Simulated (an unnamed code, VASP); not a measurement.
# KSrH3 in two plane-wave programs, part 3 of 3

Aim: how closely do two programs agree when they are given the same cell, functional and k mesh? The cell is generated by rule, not measured, and may not be a known phase. The cell is taken from a series of runs on this material, whose earlier steps may have relaxed, scaled, displaced or heated it; both programs get it as it stands.

VASP 6.6.1 and the unnamed code.

So far: The starting structure; the unnamed code: zone-centre phonons, PBEsol; VASP: zone-centre phonons, PBEsol.

## (3) VASP: zone-centre phonons, PBEsol (continued)

Level of this step: PBEsol; plane waves and PAW (K_sv, Sr_sv, H); invented cell (VASP).

Numbers of over 12 decimals in the logs are rounded to 6 here.

OUTCAR, selected parts (step 3):

```text
ion  position               nearest neighbor table
   1  0.000  0.000  0.000-   2 4.09   2 4.09   2 4.09   2 4.09   2 4.09   2 4.09   2 4.09   2 4.09

  LATTYP: Found a simple cubic cell.
 ALAT       =     4.7212170871

 Subroutine GETGRP returns: Found 48 space group operations
 (whereof 48 operations were pure point group operations)

The static configuration has the point symmetry O_h .

 Found     10 irreducible k-points:

   k-points           NKPTS =     10   k-points in BZ     NKDIM =     10   number of bands    NBANDS=     17

   dimension x,y,z NGX =    36 NGY =   36 NGZ =   36
   dimension x,y,z NGXF=    72 NGYF=   72 NGZF=   72

   ENCUT  =  500.0 eV  36.75 Ry    6.06 a.u.   8.61  8.61  8.61*2*pi/ulx,y,z

   NELECT =      22.0000    total number of electrons

 k-points in reciprocal lattice and weights: Automatic mesh
   0.00000000  0.00000000  0.00000000       0.016
   0.25000000  0.00000000  0.00000000       0.094
   0.50000000  0.00000000  0.00000000       0.047
   0.25000000  0.25000000  0.00000000       0.188
   0.50000000  0.25000000  0.00000000       0.188
   0.50000000  0.50000000  0.00000000       0.047
   0.25000000  0.25000000  0.25000000       0.125
   0.50000000  0.25000000  0.25000000       0.188
   0.50000000  0.50000000  0.25000000       0.094
   0.50000000  0.50000000  0.50000000       0.016

 average (electrostatic) potential at core
       1 -38.0626       2 -40.0018       3 -33.9189       4 -33.9189       5 -33.9189

  Total       -0.0028247     -0.0028247     -0.0028247     -0.0000000     -0.0000000      0.0000000
  in kB       -0.0430059     -0.0430059     -0.0430059     -0.0000000     -0.0000000      0.0000000
  external PRESSURE =      -0.0430059 kB  Pullay stress =       0.0000000 kB

  energy-cutoff  :      500.00
  volume of cell :      105.24
      direct lattice vectors                 reciprocal lattice vectors
     4.721217087  0.000000000  0.000000000     0.211809790  0.000000000  0.000000000
     0.000000000  4.721217087  0.000000000     0.000000000  0.211809790  0.000000000
     0.000000000  0.000000000  4.721217087     0.000000000  0.000000000  0.211809790

 POSITION                                       TOTAL-FORCE (eV/Angst)
 -----------------------------------------------------------------------------------
      0.00000      0.00000      0.00000         0.000000      0.000000      0.000000
      2.36061      2.36061      2.36061         0.000000      0.000000      0.000000
      2.36061      2.36061      0.00000         0.000000      0.000000      0.000000
      2.36061      0.00000      2.36061         0.000000      0.000000      0.000000
      0.00000      2.36061      2.36061         0.000000      0.000000      0.000000
 -----------------------------------------------------------------------------------
    total drift:                                0.000000      0.000000      0.000000

 Eigenvectors and eigenvalues of the dynamical matrix
 ----------------------------------------------------

   1 f  =   34.764940 THz   218.434558 2PiTHz 1159.633564 cm-1   143.776173 meV
             X         Y         Z           dx          dy          dz
      0.000000  0.000000  0.000000     0.006335    0.000211   -0.000000
      2.360609  2.360609  2.360609     0.093596    0.003114    0.000000
      2.360609  2.360609  0.000000     0.038794    0.001291   -0.000000
      2.360609  0.000000  2.360609     0.038794   -0.033057   -0.000000
      0.000000  2.360609  2.360609    -0.993521    0.001291    0.000000

   2 f  =   34.764940 THz   218.434558 2PiTHz 1159.633564 cm-1   143.776173 meV
             X         Y         Z           dx          dy          dz
      0.000000  0.000000  0.000000     0.000211   -0.006335    0.000000
      2.360609  2.360609  2.360609     0.003114   -0.093596    0.000000
      2.360609  2.360609  0.000000     0.001291   -0.038794    0.000000
      2.360609  0.000000  2.360609     0.001291    0.993521   -0.000000
      0.000000  2.360609  2.360609    -0.033057   -0.038794   -0.000000

   3 f  =   34.764940 THz   218.434558 2PiTHz 1159.633564 cm-1   143.776173 meV
             X         Y         Z           dx          dy          dz
      0.000000  0.000000  0.000000     0.000000   -0.000000   -0.006338
      2.360609  2.360609  2.360609     0.000000    0.000000   -0.093648
      2.360609  2.360609  0.000000     0.000000   -0.000000    0.994071
      2.360609  0.000000  2.360609     0.000000   -0.000000   -0.038816
      0.000000  2.360609  2.360609    -0.000000   -0.000000   -0.038816

   4 f  =    6.425016 THz    40.369566 2PiTHz  214.315462 cm-1    26.571719 meV
             X         Y         Z           dx          dy          dz
      0.000000  0.000000  0.000000     0.437499    0.043700   -0.006889
      2.360609  2.360609  2.360609    -0.412320   -0.041185    0.006493
      2.360609  2.360609  0.000000     0.560538    0.055990   -0.000122
      2.360609  0.000000  2.360609     0.560538    0.000771   -0.008827
      0.000000  2.360609  2.360609     0.007721    0.055990   -0.008827

   5 f  =    6.425016 THz    40.369566 2PiTHz  214.315462 cm-1    26.571719 meV
             X         Y         Z           dx          dy          dz
      0.000000  0.000000  0.000000     0.015251   -0.084700    0.431226
      2.360609  2.360609  2.360609    -0.014373    0.079825   -0.406409
      2.360609  2.360609  0.000000     0.019540   -0.108520    0.007610
      2.360609  0.000000  2.360609     0.019540   -0.001495    0.552501
      0.000000  2.360609  2.360609     0.000269   -0.108520    0.552501

   6 f  =    6.425016 THz    40.369566 2PiTHz  214.315462 cm-1    26.571719 meV
             X         Y         Z           dx          dy          dz
      0.000000  0.000000  0.000000     0.041528   -0.429277   -0.085786
      2.360609  2.360609  2.360609    -0.039138    0.404572    0.080849
      2.360609  2.360609  0.000000     0.053207   -0.550004   -0.001514
      2.360609  0.000000  2.360609     0.053207   -0.007576   -0.109912
      0.000000  2.360609  2.360609     0.000733   -0.550004   -0.109912

   7 f  =    0.012715 THz     0.079889 2PiTHz    0.424118 cm-1     0.052584 meV
             X         Y         Z           dx          dy          dz
      0.000000  0.000000  0.000000     0.383624    0.388849    0.000870
      2.360609  2.360609  2.360609     0.578291    0.586168    0.001311
      2.360609  2.360609  0.000000     0.062555    0.063407    0.000140
      2.360609  0.000000  2.360609     0.062555    0.062652    0.000142
      0.000000  2.360609  2.360609     0.061810    0.063407    0.000142

   8 f  =    0.012715 THz     0.079889 2PiTHz    0.424118 cm-1     0.052584 meV
             X         Y         Z           dx          dy          dz
      0.000000  0.000000  0.000000     0.386607   -0.381541    0.057735
      2.360609  2.360609  2.360609     0.582788   -0.575151    0.087032
      2.360609  2.360609  0.000000     0.063042   -0.062216    0.009302
      2.360609  0.000000  2.360609     0.063042   -0.061474    0.009414
      0.000000  2.360609  2.360609     0.062291   -0.062216    0.009414

   9 f  =    0.012715 THz     0.079889 2PiTHz    0.424118 cm-1     0.052584 meV
             X         Y         Z           dx          dy          dz
      0.000000  0.000000  0.000000    -0.041707    0.039932    0.543174
      2.360609  2.360609  2.360609    -0.062872    0.060195    0.818803
      2.360609  2.360609  0.000000    -0.006801    0.006511    0.087517
      2.360609  0.000000  2.360609    -0.006801    0.006434    0.088572
      0.000000  2.360609  2.360609    -0.006720    0.006511    0.088572

  10 f/i=    3.589173 THz    22.551441 2PiTHz  119.721933 cm-1    14.843621 meV
             X         Y         Z           dx          dy          dz
      0.000000  0.000000  0.000000     0.042674   -0.711533    0.011184
      2.360609  2.360609  2.360609    -0.022515    0.375402   -0.005900
      2.360609  2.360609  0.000000    -0.024908    0.415309   -0.000994
      2.360609  0.000000  2.360609    -0.024908    0.063262   -0.006528
      0.000000  2.360609  2.360609    -0.003794    0.415309   -0.006528

  11 f/i=    3.589173 THz    22.551441 2PiTHz  119.721933 cm-1    14.843621 meV
             X         Y         Z           dx          dy          dz
      0.000000  0.000000  0.000000    -0.711617   -0.042630    0.003120
      2.360609  2.360609  2.360609     0.375446    0.022492   -0.001646
      2.360609  2.360609  0.000000     0.415357    0.024883   -0.000277
      2.360609  0.000000  2.360609     0.415357    0.003790   -0.001821
      0.000000  2.360609  2.360609     0.063269    0.024883   -0.001821

  12 f/i=    3.589173 THz    22.551441 2PiTHz  119.721933 cm-1    14.843621 meV
             X         Y         Z           dx          dy          dz
      0.000000  0.000000  0.000000     0.002445    0.011350    0.712805
      2.360609  2.360609  2.360609    -0.001290   -0.005988   -0.376073
      2.360609  2.360609  0.000000    -0.001427   -0.006625   -0.063375
      2.360609  0.000000  2.360609    -0.001427   -0.001009   -0.416051
      0.000000  2.360609  2.360609    -0.000217   -0.006625   -0.416051

  13 f/i=    5.588905 THz    35.116125 2PiTHz  186.425801 cm-1    23.113843 meV
             X         Y         Z           dx          dy          dz
      0.000000  0.000000  0.000000     0.000000   -0.000000    0.000000
      2.360609  2.360609  2.360609    -0.000000    0.000000    0.000000
      2.360609  2.360609  0.000000    -0.071934   -0.699577    0.000000
      2.360609  0.000000  2.360609     0.071934   -0.000000   -0.073604
      0.000000  2.360609  2.360609     0.000000    0.699577    0.073604

  14 f/i=    5.588905 THz    35.116125 2PiTHz  186.425801 cm-1    23.113843 meV
             X         Y         Z           dx          dy          dz
      0.000000  0.000000  0.000000    -0.000000   -0.000000    0.000000
      2.360609  2.360609  2.360609     0.000000   -0.000000   -0.000000
      2.360609  2.360609  0.000000     0.702787   -0.068290   -0.000000
      2.360609  0.000000  2.360609    -0.702787    0.000000   -0.037767
      0.000000  2.360609  2.360609     0.000000    0.068290    0.037767

  15 f/i=    5.588905 THz    35.116125 2PiTHz  186.425801 cm-1    23.113843 meV
             X         Y         Z           dx          dy          dz
      0.000000  0.000000  0.000000     0.000000   -0.000000   -0.000000
      2.360609  2.360609  2.360609    -0.000000    0.000000    0.000000
      2.360609  2.360609  0.000000     0.030256   -0.076996    0.000000
      2.360609  0.000000  2.360609    -0.030256    0.000000    0.702251
      0.000000  2.360609  2.360609    -0.000000    0.076996   -0.702251

 ELASTIC MODULI CONTR FROM IONIC RELAXATION (kBar)
 Direction    XX          YY          ZZ          XY          YZ          ZX
 --------------------------------------------------------------------------------
 XX           0.0000      0.0000      0.0000      0.0000      0.0000      0.0000
 YY           0.0000      0.0000      0.0000      0.0000      0.0000      0.0000
 ZZ           0.0000      0.0000      0.0000      0.0000      0.0000      0.0000
 XY           0.0000      0.0000      0.0000      0.0000      0.0000      0.0000
 YZ           0.0000      0.0000      0.0000      0.0000      0.0000      0.0000
 ZX           0.0000      0.0000      0.0000      0.0000      0.0000      0.0000
 --------------------------------------------------------------------------------
```

## (4) Side by side

Known differences besides the potentials themselves: fixed occupations in the unnamed code, narrow Gaussian smearing in VASP; VASP's run holds the zone centre alone; the cutoff is 420 eV in the unnamed code and 500 eV in VASP; the unnamed code makes its cores anew for this functional, VASP keeps those of its PBE data sets. Total energies have different zeros and are not compared.

The two programs side by side:

```tsv
quantity	unnamed code	VASP	difference
optical mode 1 to 3 (imaginary, printed as negative) (cm⁻¹)	-178.4	-186.4	+8.1
optical mode 4 to 6 (imaginary, printed as negative) (cm⁻¹)	-116.2	-119.7	+3.5
optical mode 7 to 9 (cm⁻¹)	218.0	214.3	+1.73 %
optical mode 10 to 12 (cm⁻¹)	1148.8	1159.6	-0.94 %
```

Modes are paired by rising frequency, not by their patterns, so a pair may set unlike modes beside each other; they are those without the splitting of longitudinal modes.

## (5) What came out

```
r.m.s. difference of the optical zone-centre modes, each program's sorted by frequency (zone-centre phonons, PBEsol) : 7.2 cm⁻¹
difference in optical mode 7 to 9 (zone-centre phonons, PBEsol)                                                      : +1.7 %
```

In words: The r.m.s. difference of the optical zone-centre modes, each program's sorted by frequency is 7.2 cm⁻¹ (zone-centre phonons, PBEsol). Among the rows given in per cent, the largest difference of the zone-centre phonons, PBEsol pair is in optical mode 7 to 9, +1.7 %. Such differences can come from data sets, numerical settings and the points named under the comparisons, not from the functional's error against experiment.

Measured cost of the runs behind these results (DFPT phonons, PBEsol, KSrH3, 5 atoms, k-mesh 4×4×4), on shared hosts:

| program | cutoff | q-mesh | hardware | wall time |
| --- | --- | --- | --- | --- |
| VASP | 500 eV | – | 2 MPI ranks of Intel Xeon Platinum 8259CL at 2.50GHz (Skylake/Cascade Lake) | not given |
| unnamed code | 420 eV | 2×2×2 | 4 threads of Arm Neoverse V1 | 28 s |

[Lines on the potential files, build, host, timing and source positions are cut from VASP's logs without a mark.]

[Logs are printed without paths, hosts, clocks, repeated set-up lines and the standing remarks that a program may print on its own settings, such as how far it seeks lower states.]

[Hosts, paths, dates, database ids (printed as entryN), source tags and the programs' standing remarks are cut or masked in the printed files.]

[VASP runs that did not converge can be left out without a line of their own.]
